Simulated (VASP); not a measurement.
# InHSeClF: constrained RPA: how the levels kept from screening move one pair's Coulomb integrals

InHSeClF, molecule in box, 5 atoms in the cell. PBE, constrained RPA for the effective Coulomb interaction; PAW potentials F_GW, In_d_GW, Cl_GW, Se_GW, H_GW (PBE set).

Room added around the molecule (Å): 8; Target states: HOMO and LUMO; Empty bands asked for: 440; Cutoff of the response function (eV): 80.

## Input

INCAR.step1:
```
ALGO = Normal ; EDIFF = 1E-7
ENCUT = 490 ; GGA = PE
ISMEAR = -1 ; LASPH = T
LCHARG = F ; LWAVE = T
NELM = 150 ; PREC = Accurate
SIGMA = 0.02
```

INCAR.step2, as INCAR.step1 but for:
```
- NELM = 150
+ LOPTICS = T
+ NBANDS = 457
+ NELM = 40
+ NELMIN = 12
```

INCAR.step3:
```
ALGO = CRPA ; ENCUT = 490
ENCUTGW = 80 ; GGA = PE
ISMEAR = -1 ; LASPH = T
LCHARG = F ; LOCALIZED_BASIS = BLOCH
LWAVE = F ; NBANDS = 460
NTARGET_STATES = 17 18 ; PREC = Accurate
PRECFOCK = Fast ; SIGMA = 0.02
```

INCAR.step4, as INCAR.step3 but for:
```
+ NCRPA_BANDS = 17 18
```

INCAR.step5 to INCAR.step6 change the same tag again: NCRPA_BANDS = 16 17 18 19, 15 16 17 18 19 20.

KPOINTS:
```
k-points
0
Gamma
  1 1 1
```

POSCAR:
```
InHSeClF
1.0
   11.7700000000      0.0000000000      0.0000000000
    0.0000000000     11.1900000000      0.0000000000
    0.0000000000      0.0000000000     11.1000000000
F In Cl Se H
1 1 1 1 1
Direct
    0.3872047500      0.4365594200      0.6396306300
    0.4965420600      0.4695263700      0.5133513500
    0.6600679700      0.3576496900      0.5252792800
    0.4497536100      0.6215907000      0.3603693700
    0.3399320300      0.6423503100      0.4200360300
```

Commands (each step's output is kept before the next begins):
```
cat potpaw_PBE.64/F_GW/POTCAR potpaw_PBE.64/In_d_GW/POTCAR potpaw_PBE.64/Cl_GW/POTCAR potpaw_PBE.64/Se_GW/POTCAR potpaw_PBE.64/H_GW/POTCAR > POTCAR
cp INCAR.step1 INCAR
mpirun -np 4 vasp_std > vasp.out
cp INCAR.step2 INCAR
mpirun -np 4 vasp_std > vasp.out
cp INCAR.step3 INCAR
mpirun -np 4 vasp_std > vasp.out
rm WFULL*.tmp
cp INCAR.step4 INCAR
mpirun -np 4 vasp_std > vasp.out
rm WFULL*.tmp
cp INCAR.step5 INCAR
mpirun -np 4 vasp_std > vasp.out
rm WFULL*.tmp
cp INCAR.step6 INCAR
mpirun -np 4 vasp_std > vasp.out
```

## Result

- Smallest screened Coulomb mean in the table (eV): 5.95
- Largest (eV): 6.07

The same integrals with different levels kept from screening:

| Transitions left out of the screening | Number of target states | Screened Coulomb mean (eV) | Screened exchange between states (eV) | Bare exchange between states (eV) |
|---|---|---|---|---|
| nothing | 2 | 5.95 | 0.13 | 0.20 |
| HOMO and LUMO (bands 17 to 18) | 2 | 5.95 | 0.15 | 0.20 |
| HOMO-1 to LUMO+1 (bands 16 to 19) | 2 | 6.06 | 0.15 | 0.20 |
| HOMO-2 to LUMO+2 (bands 15 to 20) | 2 | 6.07 | 0.15 | 0.20 |

Target levels:

| Band | Energy (eV) | Occupation |
|---|---|---|
| 17 | -6.31 | 1.00 |
| 18 | -2.95 | 0.00 |

VASP 6.6.1 took 364 s on 4 cores (Intel Xeon 6975P-C (Granite Rapids)), a shared host.
